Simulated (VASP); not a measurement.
# SiC (Moissanite 3C): gap against volume and shear, part 2 of 4

Aim: follow the gap and pressure of SiC (Moissanite 3C) through compression, expansion and shear. All runs use LDA. Left out of this account: 1 further run (self-consistent run: a reference on another mesh). The start is a cell from a database of measured crystal structures.

VASP 6.6.1; LDA; plane waves and PAW (Si, C).

So far, least gap on mesh and path (eV): step 2 (bands, cell as listed) 1.30.

**3. Bands, volume times 1.04**

The cell is expanded evenly, with fractional positions held.

INCAR reads:

```
SYSTEM = SiC
PREC = Accurate
ENCUT = 520
EDIFF = 1E-06
NELM = 100
ISMEAR = -1
SIGMA = 0.05
LREAL = .FALSE.
ALGO = Normal
GGA = CA
NBANDS = 16
LORBIT = 11
LWAVE = .FALSE.
LCHARG = .FALSE.
KPAR = 2
```

POSCAR reads:

```
SiC
1.0
    0.0000000000      2.2076743409      2.2076743409
    2.2076743409      0.0000000000      2.2076743409
    2.2076743409      2.2076743409      0.0000000000
Si C
1 1
Direct
    0.0000000000      0.0000000000      0.0000000000
    0.2500000000      0.2500000000      0.2500000000
```

KPOINTS reads:

```
Automatic mesh
0
Gamma
9 9 9
0 0 0
```

KPOINTS_OPT reads:

```
Line mode
16
Line-mode
Reciprocal
  0.00000000   0.00000000   0.00000000 GAMMA
  0.50000000   0.00000000   0.50000000 X

  0.50000000   0.00000000   0.50000000 X
  0.50000000   0.25000000   0.75000000 W

  0.50000000   0.25000000   0.75000000 W
  0.37500000   0.37500000   0.75000000 K

  0.37500000   0.37500000   0.75000000 K
  0.00000000   0.00000000   0.00000000 GAMMA

  0.00000000   0.00000000   0.00000000 GAMMA
  0.50000000   0.50000000   0.50000000 L

  0.50000000   0.50000000   0.50000000 L
  0.62500000   0.25000000   0.62500000 U

  0.62500000   0.25000000   0.62500000 U
  0.50000000   0.25000000   0.75000000 W

  0.50000000   0.25000000   0.75000000 W
  0.50000000   0.50000000   0.50000000 L

  0.50000000   0.50000000   0.50000000 L
  0.37500000   0.37500000   0.75000000 K

  0.62500000   0.25000000   0.62500000 U
  0.50000000   0.00000000   0.50000000 X
```

PAW data sets: Si and C (LDA family, release 64).

The run is started by

```bash
$ mpirun -np 2 vasp_std
```

Output:

```text
[... set-up lines as in an earlier step ...]
 entering main loop
       N       E                     dE             d eps       ncg     rms          rms(c)
DAV:   1     0.603616001600E+00    0.60362E+00   -0.36636E+03  1176   0.418E+02
DAV:   2    -0.180887767827E+02   -0.18692E+02   -0.18015E+02  1552   0.913E+01
DAV:   3    -0.185139016285E+02   -0.42512E+00   -0.42479E+00  1304   0.102E+01
DAV:   4    -0.185149651288E+02   -0.10635E-02   -0.10635E-02  1504   0.675E-01
DAV:   5    -0.185149687210E+02   -0.35922E-05   -0.35922E-05  1296   0.346E-02    0.865E+00
DAV:   6    -0.166718812856E+02    0.18431E+01   -0.58644E+00  1448   0.797E+00    0.358E+00
DAV:   7    -0.166177707728E+02    0.54111E-01   -0.35370E-01  1528   0.258E+00    0.180E+00
DAV:   8    -0.165971560459E+02    0.20615E-01   -0.22799E-02  1336   0.712E-01    0.164E-01
DAV:   9    -0.165965472387E+02    0.60881E-03   -0.30289E-03  1440   0.213E-01    0.862E-02
DAV:  10    -0.165965603729E+02   -0.13134E-04   -0.12991E-04  1312   0.553E-02    0.312E-02
DAV:  11    -0.165965609575E+02   -0.58460E-06   -0.12889E-06  1480   0.570E-03
   1 F= -.16596561E+02 E0= -.16596561E+02  d E =-.957038E-08
 Start KPOINTS_OPT (optional k-point list driver)
k-point batch [1-35\160]
       N       E                     dE             ncg
DAV:   1     0.114654345754E+04   -0.92487E+04     1144
DAV:   2     0.542737002638E+03   -0.60381E+03     1552
DAV:   3     0.528995405273E+03   -0.13742E+02     1288
DAV:   4     0.528961856273E+03   -0.33549E-01     1480
DAV:   5     0.528961751412E+03   -0.10486E-03     1296
DAV:   6     0.528961750974E+03   -0.43781E-06     1416
[...]
k-point batch [141-160\160]
       N       E                     dE             ncg
DAV:   1     0.565610222697E+04   -0.72035E+04      656
DAV:   2     0.528368199660E+04   -0.37242E+03      880
DAV:   3     0.527622784216E+04   -0.74542E+01      824
DAV:   4     0.527621119704E+04   -0.16645E-01      792
DAV:   5     0.527621114574E+04   -0.51303E-04      848
DAV:   6     0.527621114551E+04   -0.22579E-06      768
```

It took 7 s on 2 MPI ranks of Intel Xeon Platinum 8559C (Emerald Rapids), shared host; peak memory 0.25 GiB.

OUTCAR, selected parts (step 3):

```text
  LATTYP: Found a face centered cubic cell.
 ALAT       =     4.4153486818

The static configuration has the point symmetry T_d .

 Found     35 irreducible k-points:

   ENCUT  =  520.0 eV  38.22 Ry    6.18 a.u.   5.81  5.81  5.81*2*pi/ulx,y,z

   NELECT =       8.0000    total number of electrons

 E-fermi :   8.3531

 k-point     1 :       0.0000    0.0000    0.0000
  band No.  band energies     occupation
      1      -7.3908      2.00000
      2       7.6218      2.00000
      3       7.6218      2.00000
      4       7.6218      2.00000
      5      13.4531      0.00000
      6      14.5505      0.00000
      7      14.5505      0.00000
      8      14.5505      0.00000
      9      21.8573      0.00000
    ...

 k-point     2 :       0.1111    0.0000    0.0000
  band No.  band energies     occupation
      1      -7.1564      2.00000
      2       6.4274      2.00000
      3       7.4598      2.00000
      4       7.4598      2.00000
      5      13.7223      0.00000
      6      14.8339      0.00000
      7      14.8339      0.00000
      8      14.8928      0.00000
      9      20.8018      0.00000
    ...

  Total       -1.5783012     -1.5783012     -1.5783012     -0.0000000      0.0000000     -0.0000000
  in kB     -117.5074644   -117.5074644   -117.5074644     -0.0000000      0.0000000     -0.0000000
  external PRESSURE =    -117.5074644 kB  Pullay stress =       0.0000000 kB

  energy-cutoff  :      520.00
  volume of cell :       21.52
      direct lattice vectors                 reciprocal lattice vectors
     0.000000000  2.207674341  2.207674341    -0.226482679  0.226482679  0.226482679
     2.207674341  0.000000000  2.207674341     0.226482679 -0.226482679  0.226482679
     2.207674341  2.207674341  0.000000000     0.226482679  0.226482679 -0.226482679

 POSITION                                       TOTAL-FORCE (eV/Angst)
 -----------------------------------------------------------------------------------
      0.00000      0.00000      0.00000         0.000000      0.000000      0.000000
      1.10384      1.10384      1.10384        -0.000000     -0.000000     -0.000000
 -----------------------------------------------------------------------------------
    total drift:                                0.000000      0.000000      0.000000

  FREE ENERGIE OF THE ION-ELECTRON SYSTEM (eV)
  ---------------------------------------------------
  free  energy   TOTEN  =       -16.5965609575 eV

  energy  without entropy=      -16.5965609479  energy(sigma->0) =      -16.59656095

 total charge
# of ion       s       p       d       tot
------------------------------------------
    1        0.710   0.954   0.000   1.664
    2        0.824   1.674   0.000   2.497
--------------------------------------------------
tot          1.534   2.627   0.000   4.161

[... 4 parts as in an earlier step ...]

[... 6 further parts left out ...]
```

Numbers from this step:

```yaml
free_energy_toten: -16.60 eV
fermi_energy: 8.353 eV
pressure: -11.75 GPa
least_gap_on_mesh_and_path: 1.336 eV
least_direct_gap_on_mesh_and_path: 4.453 eV
```

Electronic bands along the path, in eV, zero at the valence-band top; v1 is the highest filled band, c1 the lowest empty one:

```csv
point,v3,v2,v1,c1,c2,c3,c4
Γ,0.00,0.00,0.00,5.83,6.93,6.93,6.93
0.47 of the way,-2.98,-1.74,-1.74,4.13,6.31,9.79,9.79
X,-7.69,-3.12,-3.12,1.34,4.05,13.38,13.38
0.47 of the way,-7.44,-3.89,-3.87,2.80,5.50,11.65,12.86
W,-6.97,-4.85,-4.56,5.07,8.92,9.05,9.44
0.47 of the way,-7.08,-5.20,-3.58,4.20,7.75,9.92,11.03
K,-7.19,-5.39,-2.54,3.00,7.42,11.37,11.88
0.53 of the way,-4.05,-2.59,-0.44,6.60,7.29,7.77,8.56
Γ,0.00,0.00,0.00,5.83,6.93,6.93,6.93
0.53 of the way,-4.58,-0.66,-0.66,5.53,7.53,7.53,9.07
L,-8.34,-1.04,-1.04,5.04,6.97,6.97,9.70
0.53 of the way,-7.76,-3.55,-1.76,4.44,7.87,8.83,10.57
U,-7.19,-5.39,-2.54,3.00,7.42,11.37,11.88
0.47 of the way,-7.10,-5.24,-3.39,3.98,7.66,10.11,11.27
W,-6.97,-4.85,-4.56,5.07,8.92,9.05,9.44
0.47 of the way,-7.59,-3.86,-2.37,5.04,7.03,9.90,10.54
L,-8.34,-1.04,-1.04,5.04,6.97,6.97,9.70
0.47 of the way,-7.89,-3.10,-1.63,4.71,7.49,8.44,10.62
K,-7.19,-5.39,-2.54,3.00,7.42,11.37,11.88
jump to U,-7.19,-5.39,-2.54,3.00,7.42,11.37,11.88
0.47 of the way,-7.52,-4.22,-2.95,2.11,5.14,12.68,12.89
X,-7.69,-3.12,-3.12,1.34,4.05,13.38,13.38
```

Of the projections kept (Si, C), the largest for each band there; the rest of the weight can lie on other orbitals:

| point | v3 | v2 | v1 | c1 | c2 | c3 | c4 |
| --- | --- | --- | --- | --- | --- | --- | --- |
| Γ | C 0.89 | C 0.89 | C 0.89 | C 0.77 | Si 0.98 | Si 0.98 | Si 0.98 |
| X | Si 0.66 | C 0.58 | C 0.58 | Si 0.52 | Si 0.87 | C 0.59 | C 0.59 |
| W | Si 0.70 | C 0.62 | Si 0.53 | C 0.98 | C 0.56 | Si 0.69 | Si 0.73 |
| K | Si 0.67 | C 0.52 | C 0.61 | Si 0.54 | C 0.55 | C 0.51 | C 0.64 |
| Γ | C 0.89 | C 0.89 | C 0.89 | C 0.77 | Si 0.98 | Si 0.98 | Si 0.98 |
| L | Si 0.61 | C 0.73 | C 0.73 | Si 0.58 | Si 0.90 | Si 0.90 | C 0.93 |

The electronic bands as a text plot (rows in eV, shown from -8.0 to 6.9 only):

```
    6.6 |++++       +         +++++       ++         +++ ++   +
    6.0 |+++ +               +   +++++
    5.4 |     +    +        +         +++ ++      +  +++ ++
    4.8 |   +  +     ++    +             +  +    + ++   +  +   +
    4.1 |       +++ +  +  +                  +                  +
    3.5 |    +          ++                    + +           +
    2.9 |     +                                +             ++
    2.3 |      +   +                                           +
    1.6 |       +++                                             +
    1.0 |
    0.4 |
   -0.2 |**                   ********
   -0.8 | **                 *  *     *****             *
   -1.5 |  **              **  **   *      **         ** ***
   -2.1 |   ***          **   *            * **      *    * *
   -2.7 |      *        *      *               *      *      ***
   -3.3 |    *  ***    *     **      *      *   *   **     *    *
   -4.0 |          *        *                    * *           *
   -4.6 |     *     ***    * *        *      *    * *       *
   -5.2 |             *** *                   **** *         **
   -5.8 |      *         *  *          *
   -6.4 |                  *
   -7.1 |       *   *******             *     *******       ***
   -7.7 |        ***                        **       *     *   **
         Γ       X    W  K        Γ      L     U  W     L   K|U X
```

The gap is 1.34 eV, indirect, from Γ to X. That is +0.03 eV from the cell as listed. The pressure is -11.75 GPa.

**4. Bands, volume times 1.08**

The cell is expanded evenly, with fractional positions held.

INCAR is that of step 3.

POSCAR reads:

```
SiC
1.0
    0.0000000000      2.2356225527      2.2356225527
    2.2356225527      0.0000000000      2.2356225527
    2.2356225527      2.2356225527      0.0000000000
Si C
1 1
Direct
    0.0000000000      0.0000000000      0.0000000000
    0.2500000000      0.2500000000      0.2500000000
```

KPOINTS is that of step 3.

KPOINTS_OPT is that of step 3.

The run is started by

```bash
$ mpirun -np 2 vasp_std
```

Output:

```text
[... set-up lines as in an earlier step ...]
 entering main loop
       N       E                     dE             d eps       ncg     rms          rms(c)
DAV:   1     0.206311753964E+01    0.20631E+01   -0.36893E+03  1168   0.422E+02
DAV:   2    -0.178235449849E+02   -0.19887E+02   -0.19129E+02  1504   0.915E+01
DAV:   3    -0.183303417743E+02   -0.50680E+00   -0.50623E+00  1336   0.111E+01
DAV:   4    -0.183317192630E+02   -0.13775E-02   -0.13775E-02  1528   0.768E-01
DAV:   5    -0.183317240547E+02   -0.47917E-05   -0.47917E-05  1304   0.406E-02    0.828E+00
DAV:   6    -0.165854076449E+02    0.17463E+01   -0.58309E+00  1432   0.779E+00    0.339E+00
DAV:   7    -0.165403689751E+02    0.45039E-01   -0.31469E-01  1496   0.244E+00    0.173E+00
DAV:   8    -0.165198318788E+02    0.20537E-01   -0.22225E-02  1336   0.698E-01    0.166E-01
DAV:   9    -0.165192108880E+02    0.62099E-03   -0.31332E-03  1464   0.212E-01    0.863E-02
DAV:  10    -0.165192273394E+02   -0.16451E-04   -0.13510E-04  1312   0.559E-02    0.290E-02
DAV:  11    -0.165192279406E+02   -0.60115E-06   -0.11992E-06  1480   0.557E-03
   1 F= -.16519228E+02 E0= -.16519228E+02  d E =-.769314E-08
 Start KPOINTS_OPT (optional k-point list driver)
k-point batch [1-35\160]
       N       E                     dE             ncg
DAV:   1     0.110869863627E+04   -0.90120E+04     1144
DAV:   2     0.455358834293E+03   -0.65334E+03     1496
DAV:   3     0.439959847177E+03   -0.15399E+02     1328
DAV:   4     0.439921784696E+03   -0.38062E-01     1456
DAV:   5     0.439921660811E+03   -0.12389E-03     1384
DAV:   6     0.439921660271E+03   -0.53922E-06     1336
[...]
k-point batch [141-160\160]
       N       E                     dE             ncg
DAV:   1     0.546187434950E+04   -0.67552E+04      656
DAV:   2     0.509434831803E+04   -0.36753E+03      872
DAV:   3     0.508593030078E+04   -0.84180E+01      824
DAV:   4     0.508590987071E+04   -0.20430E-01      808
DAV:   5     0.508590980581E+04   -0.64892E-04      808
DAV:   6     0.508590980552E+04   -0.29281E-06      808
```

Run time: 7.6 s. Hardware: 2 MPI ranks; peak memory 0.26 GiB; 14 s of CPU time.

OUTCAR, selected parts (step 4):

```text
  LATTYP: Found a face centered cubic cell.
 ALAT       =     4.4712451054

The static configuration has the point symmetry T_d .

 Found     35 irreducible k-points:

   ENCUT  =  520.0 eV  38.22 Ry    6.18 a.u.   5.88  5.88  5.88*2*pi/ulx,y,z

   NELECT =       8.0000    total number of electrons

 E-fermi :   7.9512

 k-point     1 :       0.0000    0.0000    0.0000
  band No.  band energies     occupation
      1      -7.5176      2.00000
      2       7.2095      2.00000
      3       7.2095      2.00000
      4       7.2095      2.00000
      5      12.6019      0.00000
      6      13.8952      0.00000
      7      13.8952      0.00000
      8      13.8952      0.00000
      9      21.2349      0.00000
    ...

 k-point     2 :       0.1111    0.0000    0.0000
  band No.  band energies     occupation
      1      -7.2900      2.00000
      2       6.0198      2.00000
      3       7.0489      2.00000
      4       7.0489      2.00000
      5      12.9321      0.00000
      6      14.1726      0.00000
      7      14.1726      0.00000
      8      14.1837      0.00000
      9      20.2120      0.00000
    ...

  Total       -2.5214772     -2.5214772     -2.5214772      0.0000000      0.0000000     -0.0000000
  in kB     -180.7757566   -180.7757566   -180.7757566      0.0000000      0.0000000     -0.0000000
  external PRESSURE =    -180.7757566 kB  Pullay stress =       0.0000000 kB

  energy-cutoff  :      520.00
  volume of cell :       22.35
      direct lattice vectors                 reciprocal lattice vectors
     0.000000000  2.235622553  2.235622553    -0.223651349  0.223651349  0.223651349
     2.235622553  0.000000000  2.235622553     0.223651349 -0.223651349  0.223651349
     2.235622553  2.235622553  0.000000000     0.223651349  0.223651349 -0.223651349

 POSITION                                       TOTAL-FORCE (eV/Angst)
 -----------------------------------------------------------------------------------
      0.00000      0.00000      0.00000        -0.000000     -0.000000     -0.000000
      1.11781      1.11781      1.11781         0.000000      0.000000      0.000000
 -----------------------------------------------------------------------------------
    total drift:                                0.000000      0.000000      0.000000

  FREE ENERGIE OF THE ION-ELECTRON SYSTEM (eV)
  ---------------------------------------------------
  free  energy   TOTEN  =       -16.5192279406 eV

  energy  without entropy=      -16.5192279329  energy(sigma->0) =      -16.51922794

 total charge
# of ion       s       p       d       tot
------------------------------------------
    1        0.708   0.927   0.000   1.635
    2        0.821   1.639   0.000   2.460
--------------------------------------------------
tot          1.529   2.566   0.000   4.095

[... 4 parts as in an earlier step ...]

[... 6 further parts left out ...]
```

This step gave:

```
free energy (TOTEN)               : -16.52 eV
Fermi energy                      : 7.951 eV
pressure                          : -18.08 GPa
least gap on mesh and path        : 1.365 eV
least direct gap on mesh and path : 4.409 eV
```

Electronic bands along the path, in eV, zero at the valence-band top; v1 is the highest filled band, c1 the lowest empty one:

| point | v3 | v2 | v1 | c1 | c2 | c3 | c4 |
| --- | --- | --- | --- | --- | --- | --- | --- |
| Γ | 0.00 | 0.00 | 0.00 | 5.39 | 6.69 | 6.69 | 6.69 |
| 0.47 of the way | -3.00 | -1.70 | -1.70 | 4.00 | 6.11 | 9.47 | 9.47 |
| X | -7.58 | -3.04 | -3.04 | 1.36 | 3.93 | 12.96 | 12.96 |
| 0.47 of the way | -7.34 | -3.78 | -3.76 | 2.79 | 5.33 | 11.30 | 12.44 |
| W | -6.92 | -4.68 | -4.42 | 5.02 | 8.53 | 8.75 | 9.28 |
| 0.47 of the way | -7.01 | -5.03 | -3.48 | 4.14 | 7.50 | 9.60 | 10.72 |
| K | -7.11 | -5.21 | -2.49 | 2.96 | 7.20 | 11.05 | 11.49 |
| 0.53 of the way | -4.01 | -2.53 | -0.44 | 6.35 | 6.98 | 7.52 | 8.30 |
| Γ | 0.00 | 0.00 | 0.00 | 5.39 | 6.69 | 6.69 | 6.69 |
| 0.47 of the way | -3.77 | -0.54 | -0.54 | 5.34 | 7.33 | 7.33 | 8.40 |
| L | -8.15 | -1.03 | -1.03 | 4.71 | 6.82 | 6.82 | 9.49 |
| 0.53 of the way | -7.60 | -3.49 | -1.73 | 4.35 | 7.57 | 8.62 | 10.22 |
| U | -7.11 | -5.21 | -2.49 | 2.96 | 7.20 | 11.05 | 11.49 |
| 0.47 of the way | -7.03 | -5.07 | -3.30 | 3.93 | 7.42 | 9.79 | 10.95 |
| W | -6.92 | -4.68 | -4.42 | 5.02 | 8.53 | 8.75 | 9.28 |
| 0.47 of the way | -7.43 | -3.80 | -2.31 | 4.96 | 6.77 | 9.55 | 10.28 |
| L | -8.15 | -1.03 | -1.03 | 4.71 | 6.82 | 6.82 | 9.49 |
| 0.47 of the way | -7.72 | -3.06 | -1.60 | 4.60 | 7.21 | 8.24 | 10.28 |
| K | -7.11 | -5.21 | -2.49 | 2.96 | 7.20 | 11.05 | 11.49 |
| jump to U | -7.11 | -5.21 | -2.49 | 2.96 | 7.20 | 11.05 | 11.49 |
| 0.47 of the way | -7.42 | -4.10 | -2.88 | 2.11 | 4.99 | 12.30 | 12.47 |
| X | -7.58 | -3.04 | -3.04 | 1.36 | 3.93 | 12.96 | 12.96 |

Of the projections kept (Si, C), the largest for each band there; the rest of the weight can lie on other orbitals:

| point | v3 | v2 | v1 | c1 | c2 | c3 | c4 |
| --- | --- | --- | --- | --- | --- | --- | --- |
| Γ | C 0.89 | C 0.89 | C 0.89 | C 0.76 | Si 0.98 | Si 0.98 | Si 0.98 |
| X | Si 0.67 | C 0.59 | C 0.59 | Si 0.53 | Si 0.84 | C 0.59 | C 0.59 |
| W | Si 0.71 | C 0.62 | Si 0.53 | C 0.97 | C 0.57 | Si 0.70 | Si 0.75 |
| K | Si 0.68 | C 0.53 | C 0.62 | Si 0.55 | C 0.57 | Si 0.50 | C 0.63 |
| Γ | C 0.89 | C 0.89 | C 0.89 | C 0.76 | Si 0.98 | Si 0.98 | Si 0.98 |
| L | Si 0.61 | C 0.72 | C 0.72 | Si 0.58 | Si 0.88 | Si 0.88 | C 0.93 |

The electronic bands as a text plot (rows in eV, shown from -8.0 to 6.7 only):

```
    6.4 |++++       +         +++++        +         +++ ++   +
    5.8 |+++ +               +  ++ +++
    5.2 |     +    +  +     +     +   ++   +      ++++++ ++
    4.5 |   +  +     +     +            +++ +    +      +  +   +
    3.9 |       +++ +  +  +                  +  +           +   +
    3.3 |    +          ++                    +              +
    2.7 |     +    +                           +              +
    2.1 |      +                                               +
    1.5 |       +++                                             +
    0.9 |
    0.3 |                       ***
   -0.4 |**                  ***** ****
   -1.0 | **                *   *      *****           ***
   -1.6 |   *              *   *    *      **         ** ***
   -2.2 |   ***          **   *              **      **   * **
   -2.8 |      ***      *    * *     *      *  *    *         ***
   -3.4 |    *    **   *      *                 *  * *     *    *
   -4.0 |     *     * *     *                *   *             *
   -4.6 |            **    * *        *          ****       * *
   -5.2 |              ****                   ***            *
   -5.9 |      *            *          *
   -6.5 |                  *
   -7.1 |       *   *******             *    ********       ***
   -7.7 |        ***                        *        **   **   **
         Γ       X    W  K        Γ      L     U  W     L   K|U X
```

The gap is 1.36 eV, indirect, from Γ to X. That is +0.06 eV from the cell as listed. The pressure is -18.08 GPa.

[end of part 2 of 4]

[Lines on the potential files, build, host, timing and source positions are cut from VASP's logs without a mark.]

[Logs are printed without paths, hosts, clocks, repeated set-up lines and the standing remarks that a program may print on its own settings, such as how far it seeks lower states.]

[Hosts, paths, dates, database ids (printed as entryN), source tags and the programs' standing remarks are cut or masked in the printed files.]

[A measured line is paired with the nearest computed mode of its activity, which favours agreement.]

[In band tables of VASP the shares of atoms and orbitals are scaled to a sum of 1 inside the atoms' spheres.]
